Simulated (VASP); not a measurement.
Input:

```
CELL_PARAMETERS angstrom
      0.00000     3.27444     3.27444
      3.27444     0.00000     3.27444
      3.27444     3.27444     0.00000
ATOMIC_POSITIONS crystal
  Na 0.25000 0.25000 0.25000
  Na 0.75000 0.75000 0.75000
  S  0.02290 0.97710 0.02290
```

Level of theory: PBE GGA, VASP's PBE PAW potentials (set 64) (plane waves; VASP 6.6.1). Numerical set-up: 480 eV cut-off, 6×6×6 Γ-centred mesh, Gaussian smearing of 0.050 eV, potentials Na_pv S.

Which forces act on the atoms, in eV/Å?

| atom | Fx | Fy | Fz |
|---|---|---|---|
| Na1 | 0.000 | 0.211 | 0.000 |
| Na2 | 0.000 | 0.211 | 0.000 |
| S3 | 0.000 | -0.422 | 0.000 |

Give the stress tensor in GPa (positive for a compressed cell).

```
0.54  0.00  0.00
0.00  0.30  0.00
0.00  0.00  0.54
```
The pressure is its mean diagonal, 0.46 GPa.

The compound is Na2S in the antifluorite structure. This cell was strained or had an atom moved on purpose.
